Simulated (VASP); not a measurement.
Level of theory: PBE GGA, VASP's PBE PAW potentials (set 64) (plane waves; VASP).

VASP input:

**INCAR**
```
! general
SYSTEM     = GeSi215
PREC       = Normal
ENCUT      = 400   ! plane-wave cut-off (eV)
LREAL      = Auto   ! projection in real space or not
LASPH      = .TRUE.   ! aspherical one-centre terms
ISYM       = 0
NELECT     = 863.0

! electronic loop
EDIFF      = 1E-6   ! SCF stop (eV)
NELM       = 100   ! most electronic steps
NELMIN     = 4
ALGO       = Fast   ! Davidson, then RMM-DIIS
LMAXMIX    = 4   ! l cut-off of mixed one-centre charges

! smearing
ISMEAR     = 0   ! Gaussian
SIGMA      = 0.05   ! width (eV)

! functional
GGA        = PE   ! PBE

! spin
ISPIN      = 2
MAGMOM     = 216*0.0046
NUPDOWN    = 1

! output
LWAVE      = .FALSE.
LCHARG     = .FALSE.
LORBIT     = 11   ! lm-projected

! other
LHYPERFINE = .TRUE.
```

**POSCAR**
```
GeSi215
1
   16.4056120506     0.0000000000     0.0000000000
    0.0000000000    16.4056120506     0.0000000000
    0.0000000000     0.0000000000    16.4056120506
Si Ge
215 1
Direct
  0.6667379571   0.9999990281   0.9999988086
  0.7500241804   0.0833473158   0.0833500557
  0.8333525597   0.1666537984   0.0000164058
  0.9166554710   0.2499939839   0.0833489583
  0.8333505957   0.0000169997   0.1666493918
  0.9166705972   0.0833294731   0.2499851583
  0.3332768130   0.9999664928   0.9999909593
  0.4166614160   0.0832337744   0.0832369719
  0.4999784877   0.1666917938   0.9999593457
  0.5833521112   0.2499537324   0.0832928390
  0.6666415443   0.3333565625   0.0000138526
  0.7501762324   0.4166221298   0.0831595656
  0.8333424095   0.4999950269   0.9999195074
  0.9166794281   0.5833175308   0.0833317952
  0.4999841282   0.9999900041   0.1667137304
  0.5833230428   0.0833411127   0.2499911323
  0.6666653109   0.1666635179   0.1666736490
  0.7501240920   0.2498973662   0.2499267143
  0.8333494727   0.3333333185   0.1666529764
  0.9166462486   0.4166410269   0.2500100150
  0.6666316561   0.0000404601   0.3333545978
  0.7501169282   0.0832148475   0.4166485366
  0.8333671035   0.1666275466   0.3333434524
  0.9166491991   0.2500152297   0.4166466219
  0.8333017784   0.9999339686   0.4999891864
  0.9166527581   0.0833027943   0.5833180467
  0.9999969749   0.9999978425   0.9999964928
  0.0833291324   0.0833265589   0.0833291656
  0.1666587485   0.1666595200   0.9999858594
  0.2500197180   0.2499966441   0.0832699488
  0.3333303636   0.3333382924   0.9999622480
  0.4166454272   0.4166726319   0.0832274268
  0.5000108050   0.5000045207   0.9999775196
  0.5833176670   0.5833427948   0.0832986922
  0.6666418263   0.6666500996   0.9999670849
  0.7499975901   0.7499973797   0.0832604146
  0.8333525431   0.8333533765   0.9999777590
  0.9166752856   0.9166721741   0.0833291997
  0.1666591591   0.9999930602   0.1666579871
  0.2500072504   0.0832779687   0.2500047166
  0.3333194810   0.1664281001   0.1664311934
  0.4167027627   0.2496209194   0.2496002277
  0.4999491451   0.3332798501   0.1664624903
  0.5839800271   0.4164229686   0.2492899656
  0.6670043014   0.4999966903   0.1662413693
  0.7500117701   0.5832604821   0.2499943504
  0.8333338240   0.6666754745   0.1666788423
  0.9167344248   0.7500164926   0.2499997201
  0.3333367222   0.9999786700   0.3333395071
  0.4166593650   0.0832663357   0.4166640526
  0.4999561280   0.1665580061   0.3333265002
  0.5838663614   0.2493901887   0.4165262656
  0.6668332455   0.3332917034   0.3333358365
  0.7500837731   0.4166615630   0.4166722870
  0.8333659647   0.4999909772   0.3333460833
  0.9166753051   0.5833336647   0.4166711202
  0.5000064067   0.9999952184   0.5000038597
  0.5833269128   0.0833122975   0.5833347381
  0.6669437567   0.1663010429   0.5000118948
  0.7499868308   0.2500182337   0.5832586278
  0.8333632734   0.3333398091   0.4999976855
  0.9166703907   0.4166715165   0.5833335232
  0.6666391362   0.9999783030   0.6666416738
  0.7499974569   0.0832554302   0.7499959078
  0.8333202045   0.1666888505   0.6666686620
  0.9167430424   0.2500090905   0.7500002448
  0.8333523656   0.9999785200   0.8333514063
  0.9166739735   0.0833238228   0.9166729451
  0.9999487280   0.3332705299   0.9999427196
  0.0831859444   0.4166750095   0.0831861690
  0.1667411987   0.4999885376   0.0000056954
  0.2500248846   0.5833636648   0.0833431138
  0.3333638729   0.6666620640   0.0000089021
  0.4166561219   0.7501007180   0.0832423408
  0.4999871471   0.8332878602   0.9999476649
  0.5833206166   0.9166590389   0.0833102251
  0.9999851579   0.1666588718   0.1666581384
  0.0832626356   0.2500004242   0.2500109173
  0.1663653815   0.3333152883   0.1663685648
  0.2494788584   0.4168828167   0.2495117521
  0.3333969929   0.5000300011   0.1665626237
  0.4166975136   0.5837827961   0.2494848315
  0.4999965042   0.6669333559   0.1663429424
  0.5832540503   0.7499947034   0.2500002625
  0.6666665675   0.8333207618   0.1666826022
  0.7499944257   0.9167502466   0.2500074190
  0.9999830949   0.9999618996   0.3332744864
  0.0832273648   0.0832260586   0.4166626075
  0.1664220056   0.1664237641   0.3333014688
  0.2495647731   0.2496047930   0.4167507257
  0.3316152517   0.3318479976   0.3316567568
  0.5017280148   0.5014169873   0.3315047351
  0.5838363637   0.5837263444   0.4165967169
  0.6669342070   0.6669273602   0.3333137508
  0.7501032165   0.7501094615   0.4167288848
  0.8333548983   0.8333664370   0.3333389222
  0.9166881691   0.9166698637   0.4166700789
  0.1667283259   0.0000023498   0.4999857600
  0.2500127651   0.0833560900   0.5833234603
  0.3333565498   0.1665781828   0.4999730556
  0.4166136815   0.2494440390   0.5837923533
  0.5015315775   0.3315422034   0.5014094932
  0.5837314390   0.4165934442   0.5836938743
  0.6667542656   0.4999277422   0.4999654176
  0.7499494849   0.5832948956   0.5833080023
  0.8333207144   0.6666224565   0.5000138085
  0.9166395091   0.7499817184   0.5833494572
  0.3333575526   0.0000397350   0.6666369180
  0.4166588067   0.0832423780   0.7500874036
  0.4999945991   0.1663516464   0.6669058517
  0.5832519913   0.2500176503   0.7499764712
  0.6668781842   0.3333371058   0.6668745572
  0.7500692563   0.4167173981   0.7500682205
  0.8333249720   0.5000089681   0.6666344498
  0.9166485072   0.5833464943   0.7499811107
  0.4999861182   0.9999473769   0.8332785974
  0.5833188985   0.0832970455   0.9166461802
  0.6666671584   0.1666889370   0.8333164097
  0.7499971303   0.2500113171   0.9167454447
  0.8333375783   0.3333460144   0.8333389303
  0.9166670733   0.4166654825   0.9166606773
  0.9999982630   0.6667333691   0.9999973338
  0.0833503449   0.7500372442   0.0833503966
  0.1666508372   0.8333524702   0.0000141070
  0.2499868950   0.9166309051   0.0833736074
  0.0000238411   0.4999909560   0.1667576010
  0.0833705219   0.5833621711   0.2500574414
  0.1666981665   0.6666706472   0.1667008767
  0.2501574354   0.7497561705   0.2501697693
  0.3333164837   0.8332553160   0.1667292878
  0.4166421116   0.9166441770   0.2500127703
  0.9999664499   0.3333413327   0.3333311261
  0.0832493100   0.4166862696   0.4166547064
  0.1665956005   0.5000448053   0.3334429916
  0.2495710878   0.5837098308   0.4167847289
  0.3334583814   0.6664788287   0.3335198302
  0.4166514123   0.7500064883   0.4166485866
  0.4999831856   0.8333357313   0.3333443517
  0.5833329092   0.9166663806   0.4166742449
  0.9999699050   0.1667015970   0.4999796379
  0.0832998175   0.2499698808   0.5833632298
  0.1664920558   0.3333209912   0.4999756578
  0.2493802619   0.4164399242   0.5839680252
  0.3317081403   0.5013952182   0.5017932613
  0.4166759108   0.5837859519   0.5838870066
  0.4999376377   0.6666663407   0.4999114958
  0.5832883259   0.7499112750   0.5832700889
  0.6666210560   0.8333134815   0.5000177195
  0.7499722568   0.9166390086   0.5833466502
  0.9999988883   0.9999991669   0.6667374439
  0.0833494281   0.0833471266   0.7500240414
  0.1666775175   0.1666654328   0.6666646112
  0.2499954091   0.2499187358   0.7500786847
  0.3333975248   0.3332832094   0.6667930166
  0.4166765491   0.4166507155   0.7500806431
  0.4999967611   0.4999160997   0.6667652326
  0.5833391914   0.5832930235   0.7499695658
  0.6666558731   0.6666590164   0.6666512181
  0.7500071199   0.7500166826   0.7500068945
  0.8333261491   0.8333272596   0.6666665769
  0.9166467511   0.9166462174   0.7500168289
  0.1666497454   0.0000165395   0.8333493647
  0.2499849389   0.0833274386   0.9166721050
  0.3333468203   0.1666274046   0.8333623527
  0.4166474173   0.2500164813   0.9166476580
  0.4999981297   0.3333372218   0.8333601226
  0.5833341511   0.4166696574   0.9166680873
  0.6666535723   0.5000044195   0.8333420440
  0.7499895228   0.5833483210   0.9166561627
  0.8333258599   0.6666647963   0.8333251470
  0.9166467328   0.7500226678   0.9166459897
  0.0000156361   0.8333529507   0.1666505132
  0.0833704283   0.9166350271   0.2499862641
  0.0000097337   0.6666629912   0.3333638119
  0.0832710327   0.7500733798   0.4166608599
  0.1667211017   0.8332625690   0.3333159382
  0.2500135074   0.9166411751   0.4166386342
  0.9999819238   0.5000053731   0.5000093166
  0.0833101953   0.5833418824   0.5833134421
  0.1664059937   0.6668806580   0.4999801523
  0.2499933891   0.7499972574   0.5832485255
  0.3333489395   0.8333357799   0.4999834525
  0.4166736380   0.9166694611   0.5833319439
  0.0000095671   0.3333581782   0.6666479974
  0.0831777778   0.4166260861   0.7501586429
  0.1662724205   0.4999882730   0.6669680029
  0.2499867946   0.5832563558   0.7500167058
  0.3333049791   0.6669651324   0.6669704073
  0.4167371258   0.7501283016   0.7501227113
  0.5000241472   0.8333026222   0.6666042663
  0.5833462365   0.9166305338   0.7499645716
  0.0000170157   0.1666539943   0.8333519134
  0.0833573319   0.2499952740   0.9166467734
  0.1666720118   0.3333298193   0.8333294851
  0.2500109199   0.4166388883   0.9166451134
  0.3333476091   0.4999874411   0.8333638593
  0.4166727959   0.5833345573   0.9166740420
  0.5000174299   0.6666178096   0.8333194401
  0.5833485961   0.7499779220   0.9166348182
  0.6666668683   0.8333270527   0.8333260307
  0.7500174971   0.9166467223   0.9166463248
  0.9999670378   0.8332762728   0.4999841943
  0.0833159480   0.9166659313   0.5833207502
  0.9999699735   0.6666490387   0.6666413919
  0.0832617838   0.7499976842   0.7499975884
  0.1666794774   0.8333232687   0.6666656537
  0.2500080435   0.9167469794   0.7499973661
  0.9999239878   0.4999942485   0.8333279821
  0.0833241242   0.5833190161   0.9166718801
  0.1666762301   0.6666759200   0.8333364075
  0.2500015853   0.7500147032   0.9167357773
  0.3333360208   0.8333784425   0.8333696303
  0.4166727517   0.9166862820   0.9166834210
  0.9999791538   0.8333531199   0.8333517710
  0.0833293190   0.9166729333   0.9166740167
  0.4166447970   0.4166600454   0.4165641944
```

KPOINTS:
```
K-points
0
gamma
1 1 1
```

POTCAR, in this order: Si Ge (PBE.64 set). Program: vasp_gam. Read from the step before: WAVECAR.

Output of the run:

File OSZICAR:
```
       N       E                     dE             d eps       ncg     rms          rms(c)
DAV:   1    -0.117331970673E+04   -0.11733E+04   -0.20630E-05  3180   0.862E-03    0.491E-03
RMM:   2    -0.117331970475E+04    0.19718E-05   -0.10571E-05  2342   0.353E-03    0.169E-03
RMM:   3    -0.117331970491E+04   -0.15794E-06   -0.44157E-06  1941   0.181E-03    0.176E-03
RMM:   4    -0.117331970492E+04   -0.70431E-08   -0.38071E-07  1509   0.771E-04
   1 F= -.11733197E+04 E0= -.11733004E+04  d E =-.385649E-01  mag=     1.0000
```

### OUTCAR
```
------------------------ aborting loop because EDIFF is reached ----------------------------------------
  FORCE on cell =-STRESS in cart. coord.  units (eV):
  Direction    XX          YY          ZZ          XY          YZ          ZX
  --------------------------------------------------------------------------------------
  Total       -6.1546142     -6.1510208     -6.1500391     -0.0378357     -0.0418170     -0.0224093
  in kB       -2.2332333     -2.2319295     -2.2315732     -0.0137289     -0.0151735     -0.0081313
  external PRESSURE =      -2.2322454 kB  Pullay stress =       0.0000000 kB
  volume of cell :     4415.47
      direct lattice vectors                 reciprocal lattice vectors
    16.405612051  0.000000000  0.000000000     0.060954751  0.000000000  0.000000000
     0.000000000 16.405612051  0.000000000     0.000000000  0.060954751  0.000000000
     0.000000000  0.000000000 16.405612051     0.000000000  0.000000000  0.060954751
 POSITION                                       TOTAL-FORCE (eV/Angst)
 -----------------------------------------------------------------------------------
     10.93824     16.40560     16.40559        -0.000352     -0.000392     -0.000220
     12.30461      1.36736      1.36741        -0.001142     -0.000502     -0.001485
     13.67166      2.73406      0.00027        -0.000323      0.000315      0.000612
     15.03829      4.10130      1.36739         0.002008     -0.002934     -0.001743
     13.67163      0.00028      2.73399         0.000150     -0.000444      0.000536
     15.03854      1.36707      4.10116         0.001031     -0.000337     -0.001573
      5.46761     16.40506     16.40546        -0.002538     -0.007388     -0.003244
      6.83559      1.36550      1.36555         0.004393     -0.007089     -0.007765
      8.20245      2.73468     16.40495         0.002320      0.000625     -0.000037
      9.57025      4.10064      1.36647         0.000472      0.000011     -0.000120
     10.93666      5.46892      0.00023         0.001983     -0.001835     -0.002650
     12.30710      6.83494      1.36428         0.006011     -0.004255     -0.006689
     13.67149      8.20272     16.40429         0.002133      0.001610     -0.000589
     15.03869      9.56968      1.36711         0.001406      0.001191      0.000777
      8.20255     16.40545      2.73504         0.001008     -0.003639     -0.000280
      9.56977      1.36726      4.10126         0.002379     -0.001541     -0.001275
     10.93705      2.73422      2.73438        -0.000497     -0.001805     -0.002680
     12.30624      4.09972      4.10020        -0.001510      0.000367      0.003766
     13.67161      5.46854      2.73404         0.003385     -0.001021     -0.002472
     15.03814      6.83525      4.10157         0.000338      0.001867     -0.000241
     10.93650      0.00066      5.46889         0.001727     -0.005352     -0.000923
     12.30613      1.36519      6.83537         0.005469     -0.006740     -0.003372
     13.67190      2.73363      5.46870         0.002345     -0.000695     -0.001553
     15.03819      4.10165      6.83534        -0.000020     -0.000657      0.000415
     13.67083     16.40453      8.20263         0.003451     -0.005014      0.000836
     15.03825      1.36663      9.56969        -0.000273      0.001866      0.002536
     16.40556     16.40558     16.40555         0.000668      0.000057      0.000705
      1.36707      1.36702      1.36707         0.001307      0.002600      0.001142
      2.73414      2.73415     16.40538        -0.001964     -0.002002     -0.002238
      4.10173      4.10135      1.36609        -0.005525     -0.000380     -0.006691
      5.46849      5.46862     16.40499        -0.000944     -0.001678     -0.002346
      6.83532      6.83577      1.36540         0.001438     -0.000964      0.001369
      8.20298      8.20288     16.40524        -0.000550      0.001329     -0.001926
      9.56968      9.57010      1.36657         0.004111     -0.001274     -0.005766
     10.93667     10.93680     16.40507         0.001580      0.001466     -0.001540
     12.30417     12.30417      1.36594        -0.000705     -0.000780      0.001193
     13.67166     13.67167     16.40525        -0.000344      0.000015      0.001039
     15.03862     15.03857      1.36707        -0.001232     -0.000348     -0.000117
      2.73415     16.40550      2.73413        -0.001498     -0.004407     -0.001399
      4.10152      1.36623      4.10148        -0.002596     -0.008508     -0.003212
      5.46831      2.73035      2.73041        -0.001142     -0.004645     -0.004311
      6.83626      4.09518      4.09484        -0.002647     -0.000283     -0.002585
      8.20197      5.46766      2.73092         0.001947      0.003559      0.004466
      9.58055      6.83167      4.08975        -0.011435      0.016283      0.013367
     10.94261      8.20275      2.72729         0.001866      0.001008     -0.001970
     12.30440      9.56875      4.10131         0.004137     -0.000553     -0.003755
     13.67135     10.93722      2.73447         0.001684      0.000516     -0.001783
     15.03959     12.30448      4.10140        -0.000368     -0.001315      0.000183
      5.46859     16.40526      5.46864        -0.000547     -0.003759     -0.001013
      6.83555      1.36604      6.83563         0.001192      0.000082      0.000364
      8.20209      2.73249      5.46843        -0.000673      0.005486      0.001079
      9.57869      4.09140      6.83337         0.001093      0.007744      0.010644
     10.93981      5.46785      5.46858        -0.000648     -0.004743     -0.006529
     12.30558      6.83559      6.83576         0.000387     -0.003953     -0.005024
     13.67188      8.20266      5.46875         0.000989      0.000611     -0.001505
     15.03862      9.56995      6.83574        -0.001673      0.000737      0.000283
      8.20291     16.40553      8.20287        -0.000036     -0.003723      0.000400
      9.56984      1.36679      9.56996         0.001326     -0.008480      0.001219
     10.94162      2.72827      8.20300         0.002788     -0.001393      0.000444
     12.30399      4.10170      9.56871         0.006128     -0.006466      0.000739
     13.67183      5.46864      8.20277         0.001511     -0.000579     -0.000535
     15.03854      6.83575      9.56994        -0.001111      0.000212      0.000954
     10.93662     16.40526     10.93666         0.002102     -0.003896      0.001916
     12.30417      1.36586     12.30414        -0.000966      0.003165     -0.000811
     13.67113      2.73463     10.93711         0.002423     -0.002325      0.000759
     15.03973      4.10155     12.30421        -0.003233     -0.001957      0.000462
     13.67166     16.40526     13.67164        -0.000246      0.000338     -0.000265
     15.03860      1.36698     15.03858        -0.000819      0.001520     -0.000790
     16.40477      5.46751     16.40467        -0.003486     -0.002699     -0.003873
      1.36472      6.83581      1.36472        -0.003828      0.003140     -0.003954
      2.73549      8.20262      0.00009        -0.001322      0.001754     -0.003378
      4.10181      9.57044      1.36729        -0.002963      0.000950     -0.002154
      5.46904     10.93700      0.00015        -0.001519      0.000919     -0.001016
      6.83550     12.30586      1.36564        -0.006192      0.007949     -0.008295
      8.20260     13.67060     16.40475         0.001739      0.005131     -0.003989
      9.56973     15.03835      1.36676         0.001253      0.000115      0.000526
     16.40537      2.73414      2.73413        -0.002349     -0.002401     -0.002359
      1.36597      4.10141      4.10158        -0.006305     -0.000687     -0.004723
      2.72933      5.46824      2.72938        -0.001927      0.005060     -0.002474
      4.09285      6.83922      4.09339        -0.001388     -0.011258     -0.005960
      5.46958      8.20330      2.73256        -0.002116     -0.002789      0.003211
      6.83618      9.57731      4.09295         0.011169     -0.006628      0.005249
      8.20275     10.94145      2.72896         0.004348      0.002144     -0.007568
      9.56864     12.30412      4.10141         0.002765      0.005556     -0.002700
     10.93707     13.67114      2.73453         0.001610      0.003659     -0.001392
     12.30412     15.03985      4.10152        -0.000776     -0.001425     -0.001351
     16.40533     16.40499      5.46757        -0.003075     -0.007333     -0.002380
      1.36540      1.36537      6.83561        -0.005776     -0.005921      0.003057
      2.73025      2.73028      5.46801        -0.004352     -0.004265      0.003136
      4.09426      4.09492      6.83705         0.000279     -0.000664     -0.004210
      5.44035      5.44417      5.44103         0.005223     -0.002274      0.006688
      8.23116      8.22605      5.43854        -0.004784      0.006836      0.005848
      9.57819      9.57639      6.83452        -0.010144     -0.003238     -0.008221
     10.94146     10.94135      5.46822         0.009100      0.006906     -0.004682
     12.30590     12.30600      6.83669         0.006564      0.004825      0.004854
     13.67170     13.67189      5.46863         0.004506      0.004996     -0.002635
...
```
(Selected blocks of OUTCAR.)

The cell is charged, with a uniform compensating background.  The supercell is sampled at Γ alone, which is coarse: total energies, pressure and levels can be off, energies of defects by several tenths of an eV.

The cell is a supercell with a defect, built from Si (diamond): Ge_Si, charge +1.  Ge has as many valence electrons as Si, and the missing electron leaves a hole spread over the whole cell in the valence band, not one bound to the Ge atom: this isn't a localised charge state of the defect.
